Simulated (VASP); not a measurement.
These are PBEsol GGA, VASP's PBE PAW potentials (set 64) (plane waves; VASP) values and carry that method's errors.

A VASP calculation is set up with these files.

POSCAR:
```
Ge
1.0
  0.0000000000   2.7138095190   2.7138095190
  2.7138095190   0.0000000000   2.7138095190
  2.7138095190   2.7138095190   0.0000000000
Ge
2
Cartesian
  0.0000000000   0.0000000000   0.0000000000
  1.3569047595   1.3569047595   1.3569047595
```

File KPOINTS_OPT:
```
k-points along high-symmetry lines
16
Line-mode
Reciprocal
  0.000000   0.000000   0.000000 ! GAMMA
  0.500000   0.000000   0.500000 ! X

  0.500000   0.000000   0.500000 ! X
  0.625000   0.250000   0.625000 ! U

  0.375000   0.375000   0.750000 ! K
  0.000000   0.000000   0.000000 ! GAMMA

  0.000000   0.000000   0.000000 ! GAMMA
  0.500000   0.500000   0.500000 ! L

  0.500000   0.500000   0.500000 ! L
  0.500000   0.250000   0.750000 ! W

  0.500000   0.250000   0.750000 ! W
  0.500000   0.000000   0.500000 ! X
```

### INCAR
```
ALGO = Normal
EDIFF = 1E-7
ENCUT = 400
GGA = PS
ISIF = 2
ISMEAR = 0
LASPH = .TRUE.
LCHARG = .FALSE.
LMAXMIX = 4
LORBIT = 11
LREAL = .FALSE.
LWAVE = .TRUE.
NELM = 100
PREC = Accurate
SIGMA = 0.05
SYSTEM = Ge
```

File KPOINTS:
```
Automatic mesh
0
Gamma
13 13 13
0 0 0
```

POTCAR, in this order: Ge_d (PBE.64 set). Program: vasp_std.

The resulting files:

File OSZICAR:
```
       N       E                     dE             d eps       ncg     rms          rms(c)
DAV:   1     0.145034125257E+03    0.14503E+03   -0.13380E+04  3126   0.387E+03
DAV:   2     0.771400766542E+01   -0.13732E+03   -0.13524E+03  3032   0.478E+02
DAV:   3    -0.940159056636E+01   -0.17116E+02   -0.16992E+02  3282   0.134E+02
DAV:   4    -0.988661383476E+01   -0.48502E+00   -0.48440E+00  3518   0.263E+01
DAV:   5    -0.989381832798E+01   -0.72045E-02   -0.72039E-02  3348   0.325E+00    0.387E+00
DAV:   6    -0.975100481641E+01    0.14281E+00   -0.50490E-02  3280   0.247E+00    0.222E+00
DAV:   7    -0.967923566456E+01    0.71769E-01   -0.10680E-01  3152   0.292E+00    0.169E-01
DAV:   8    -0.968036627911E+01   -0.11306E-02   -0.76225E-03  3410   0.123E+00    0.535E-02
DAV:   9    -0.968048617345E+01   -0.11989E-03   -0.21163E-04  3568   0.191E-01    0.177E-02
DAV:  10    -0.968048340752E+01    0.27659E-05   -0.14378E-05  4456   0.476E-02    0.531E-03
DAV:  11    -0.968048466166E+01   -0.12541E-05   -0.20867E-06  3108   0.958E-03    0.262E-03
DAV:  12    -0.968048465002E+01    0.11633E-07   -0.85676E-08  2570   0.392E-03
   1 F= -.96804847E+01 E0= -.96804846E+01  d E =-.147294E-07
       N       E                     dE             ncg
       N       E                     dE             ncg
```

### OUTCAR
```
------------------------ aborting loop because EDIFF is reached ----------------------------------------
  FORCE on cell =-STRESS in cart. coord.  units (eV):
  Direction    XX          YY          ZZ          XY          YZ          ZX
  --------------------------------------------------------------------------------------
  Total        2.9816270      2.9816270      2.9816270      0.0000000      0.0000000     -0.0000000
  in kB      119.5076791    119.5076791    119.5076791      0.0000000      0.0000000     -0.0000000
  external PRESSURE =     119.5076791 kB  Pullay stress =       0.0000000 kB
  volume of cell :       39.97
      direct lattice vectors                 reciprocal lattice vectors
     0.000000000  2.713809519  2.713809519    -0.184242850  0.184242850  0.184242850
     2.713809519  0.000000000  2.713809519     0.184242850 -0.184242850  0.184242850
     2.713809519  2.713809519  0.000000000     0.184242850  0.184242850 -0.184242850
 POSITION                                       TOTAL-FORCE (eV/Angst)
 -----------------------------------------------------------------------------------
      0.00000      0.00000      0.00000         0.000000      0.000000      0.000000
      1.35690      1.35690      1.35690        -0.000000     -0.000000     -0.000000
 -----------------------------------------------------------------------------------
    total drift:                                0.000000      0.000000      0.000000
  FREE ENERGIE OF THE ION-ELECTRON SYSTEM (eV)
  ---------------------------------------------------
  free  energy   TOTEN  =        -9.6804846500 eV

  energy  without entropy=       -9.6804846353  energy(sigma->0) =       -9.68048464

 total charge

# of ion       s       p       d       tot
------------------------------------------
    1        1.122   1.399  10.046  12.567
    2        1.122   1.399  10.046  12.567
--------------------------------------------------
tot          2.244   2.798  20.093  25.134
```
(Selected blocks of OUTCAR.)

OUTCAR:
```
 val. band max:        6.1589503873   @ k =   0.0000   0.0000   0.0000

 cond. band min:       6.4573807613   @ k =   0.3846   0.3846   0.0000


 Fermi energy:         6.3053913595

 k-point     1 :       0.0000    0.0000    0.0000
  band No.  band energies     occupation
      1     -18.8209      2.00000
      2     -18.8209      2.00000
      3     -18.8209      2.00000
      4     -18.7733      2.00000
      5     -18.7733      2.00000
      6     -18.4832      2.00000
      7     -18.4832      2.00000
      8     -18.4832      2.00000
      9     -18.4545      2.00000
     10     -18.4545      2.00000
     11      -7.6617      2.00000
     12       6.1589      1.99997
     13       6.1590      1.99997
     14       6.1590      1.99997
     15       7.3384      0.00000
     16       8.7304      0.00000
     17       8.7304      0.00000
     18       8.7304      0.00000

 k-point     2 :       0.0769    0.0000    0.0000
  band No.  band energies     occupation
      1     -18.8264      2.00000
      2     -18.8264      2.00000
      3     -18.8197      2.00000
      4     -18.7659      2.00000
      5     -18.7659      2.00000
      6     -18.4894      2.00000
      7     -18.4894      2.00000
      8     -18.4848      2.00000
      9     -18.4494      2.00000
     10     -18.4494      2.00000
     11      -7.5802      2.00000
     12       4.9407      2.00000
     13       5.9843      2.00000
     14       5.9843      2.00000
     15       7.8204      0.00000
     16       8.9583      0.00000
     17       8.9584      0.00000
     18       9.2485      0.00000

 k-point     3 :       0.1538    0.0000    0.0000
  band No.  band energies     occupation
      1     -18.8361      2.00000
      2     -18.8361      2.00000
      3     -18.8159      2.00000
      4     -18.7508      2.00000
      5     -18.7508      2.00000
      6     -18.5007      2.00000
      7     -18.5007      2.00000
      8     -18.4891      2.00000
      9     -18.4403      2.00000
...
```

The compound is Ge in the diamond structure. This cell is one point of a volume scan, at 0.88 of the reference volume.
